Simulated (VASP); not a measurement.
Crystal: Cr.

```xyz
1
Lattice="-1.4000 1.4000 1.4000 1.4000 -1.4000 1.4000 1.4000 1.4000 -1.4000" Properties=species:S:1:pos:R:3 pbc="T T T"
Cr    0.0000    0.0000    0.0000
```

The cell was built by a generator and needn't be a form met in nature.

* Program: VASP 6.6.1
* Task: relaxation of cell and atoms
* Functional: PBE
* Potentials or basis: VASP PAW PBE potentials, release 64 (Cr_pv)
* Cutoff: 600 eV
* k mesh: 20 × 20 × 20
* Occupations: methfessel-paxton, width 0.1 eV
* Spin: no spin polarisation

At the start: pressure 14.1 GPa; volume 10.98 Å³/atom.

**Question.** How do energy, volume and symmetry change on relaxing?

**Answer.** Over 4 steps the energy falls by 22.9 meV/atom and the volume is 11.52 Å³/atom (+5.0 %); space group Im-3m (No. 229, to 0.05 Å).

The path:
| step | energy change (eV) | largest force (eV/Å) | pressure (GPa) | volume (Å³) |
| --- | --- | --- | --- | --- |
| 1 | 0.0000 | 0.0000 | 14.07 | 10.98 |
| 2 | 0.0437 | 0.0000 | -18.79 | 12.58 |
| 3 | -0.0229 | 0.0000 | -0.37 | 11.54 |
| 4 | -0.0229 | 0.0000 | -0.04 | 11.52 |

Final structure:
```
CELL_PARAMETERS angstrom
-1.42294 1.42294 1.42294
1.42294 -1.42294 1.42294
1.42294 1.42294 -1.42294
ATOMIC_POSITIONS crystal
Cr 0.00000 0.00000 0.00000
```

Caveat: the run has no spin polarisation.

The PBE cell relaxation behind this needed 41 s on one MPI rank of Intel Xeon 6975P-C (Granite Rapids). Launch command: `mpirun -np 1 vasp_std > vasp.out`. The host was shared with other jobs, which can slow a run.
